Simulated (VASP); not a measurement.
Given:

```
B31CN31
1.0
    7.24888     0.00000     0.00000
    0.00000     7.24888     0.00000
    0.00000     0.00000     7.24888
B N C
31 31 1
Direct
  0.50543   0.99768   0.00444
  0.75041   0.24888   0.99772
  0.75025   0.00109   0.25201
  0.00000   0.00000   0.00000
  0.25289   0.25057   0.99481
  0.50301   0.50684   0.99662
  0.75000   0.75000   0.00000
  0.24870   0.00677   0.24932
  0.74701   0.49571   0.24960
  0.49766   0.00476   0.50159
  0.74559   0.25164   0.49967
  0.75000   0.00000   0.75000
  0.00000   0.50000   0.00000
  0.25000   0.75000   0.00000
  0.00000   0.25000   0.25000
  0.24987   0.49359   0.24745
  0.50000   0.75000   0.25000
  0.00000   0.00000   0.50000
  0.25233   0.25606   0.50396
  0.50438   0.49327   0.50069
  0.75000   0.75000   0.50000
  0.25000   0.00000   0.75000
  0.50000   0.25000   0.75000
  0.75000   0.50000   0.75000
  0.00000   0.75000   0.25000
  0.00000   0.50000   0.50000
  0.25000   0.75000   0.50000
  0.00000   0.25000   0.75000
  0.25000   0.50000   0.75000
  0.50000   0.75000   0.75000
  0.00000   0.75000   0.75000
  0.61866   0.11957   0.12632
  0.87670   0.37414   0.12826
  0.88178   0.12942   0.37380
  0.12802   0.12918   0.12827
  0.38133   0.37366   0.12108
  0.62737   0.62637   0.12801
  0.87500   0.87500   0.12500
  0.37326   0.12790   0.36923
  0.87500   0.62500   0.37500
  0.63033   0.13159   0.62966
  0.87500   0.37500   0.62500
  0.87500   0.12500   0.87500
  0.12500   0.62500   0.12500
  0.37500   0.87500   0.12500
  0.11970   0.37791   0.37091
  0.38002   0.62581   0.37565
  0.62500   0.87500   0.37500
  0.12500   0.12500   0.62500
  0.37846   0.37496   0.61867
  0.62500   0.62500   0.62500
  0.87500   0.87500   0.62500
  0.37500   0.12500   0.87500
  0.62500   0.37500   0.87500
  0.87500   0.62500   0.87500
  0.12500   0.87500   0.37500
  0.12500   0.62500   0.62500
  0.37500   0.87500   0.62500
  0.12500   0.37500   0.87500
  0.37500   0.62500   0.87500
  0.62500   0.87500   0.87500
  0.12500   0.87500   0.87500
  0.62359   0.37875   0.37866
```
Cell charge +1.

These are PBE GGA, VASP's PBE PAW potentials (set 64) (plane waves; VASP) values and carry that method's errors. Numerical set-up: PREC = Normal, LREAL = Auto, ISYM = 0, NELECT = 251.0, EDIFF = 1E-5, 400 eV cut-off, 1×1×1 Γ-centred mesh, Gaussian smearing of 0.050 eV, potentials B N C. Starting moments (MAGMOM): 63*0.0476. The cell's moment is fixed (NUPDOWN = 3).

The cell is charged, with a uniform compensating background. The supercell is sampled at Γ alone, which is coarse: total energies, pressure and levels can be off, energies of defects by several tenths of an eV.

Q: The ions are relaxed. Give the cell that the relaxation ends in.

A: 
```
B31CN31
1.0
    7.24888     0.00000     0.00000
    0.00000     7.24888     0.00000
    0.00000     0.00000     7.24888
B N C
31 31 1
Direct
  0.50072   0.00245   0.00205
  0.74935   0.25003   0.00023
  0.74943   0.00065   0.24960
  0.00082   0.00004   0.99966
  0.25253   0.25068   0.00201
  0.50004   0.49939   0.00015
  0.74989   0.75015   0.99822
  0.25255   0.00256   0.25021
  0.74983   0.49982   0.24230
  0.50008   0.00076   0.49894
  0.74993   0.24276   0.49946
  0.74990   0.99866   0.74978
  0.00018   0.49983   0.99823
  0.25004   0.75082   0.99960
  0.99999   0.24930   0.24886
  0.25072   0.49941   0.24956
  0.49935   0.74998   0.24886
  0.00022   0.99865   0.49939
  0.25067   0.25006   0.49891
  0.49279   0.49991   0.49945
  0.74954   0.74977   0.49914
  0.25008   0.00010   0.75035
  0.49936   0.24932   0.74952
  0.74962   0.49955   0.74932
  0.00013   0.75015   0.24922
  0.99978   0.49965   0.49909
  0.24871   0.75026   0.49937
  0.00018   0.24972   0.74964
  0.24864   0.49990   0.74970
  0.49973   0.75017   0.74964
  0.99981   0.74981   0.74933
  0.63762   0.11595   0.11558
  0.87793   0.37609   0.12311
  0.87798   0.12353   0.37567
  0.12683   0.12657   0.12606
  0.36602   0.38765   0.11549
  0.62612   0.62789   0.12309
  0.87738   0.87476   0.12429
  0.36611   0.11617   0.38715
  0.87618   0.62618   0.37554
  0.62617   0.12356   0.62749
  0.87625   0.37606   0.62571
  0.87739   0.12472   0.87433
  0.12481   0.62732   0.12428
  0.37656   0.87682   0.12612
  0.12623   0.37626   0.37575
  0.37355   0.62790   0.37565
  0.62622   0.87622   0.37579
  0.12481   0.12475   0.62684
  0.37350   0.37616   0.62750
  0.62603   0.62621   0.62574
  0.87594   0.87512   0.62544
  0.37657   0.12652   0.87634
  0.62626   0.37623   0.87574
  0.87595   0.62587   0.87467
  0.12456   0.87458   0.37621
  0.12514   0.62594   0.62539
  0.37476   0.87485   0.62687
  0.12451   0.37669   0.87399
  0.37472   0.62741   0.87428
  0.62671   0.87446   0.87406
  0.12614   0.87614   0.87565
  0.63721   0.38720   0.38679
```
Cell charge +1. The cell ends with 3.00 μB, on the first 30 sites -0.01 0.00 0.00 0.00 -0.01 0.00 0.00 -0.01 0.01 0.00 0.01 0.00 0.00 0.00 0.00 0.00 0.00 0.00 0.00 0.01 0.00 0.00 0.00 0.00 0.01 0.00 0.00 0.01 0.00 0.01 μB.

Q: How much energy does the relaxation gain?

A: The energy (σ→0) changes by -31.3 meV/atom, in 12 ionic steps.

The cell is a supercell with a defect, built from BN (zinc blende): C_N-vac_B, charge +1.
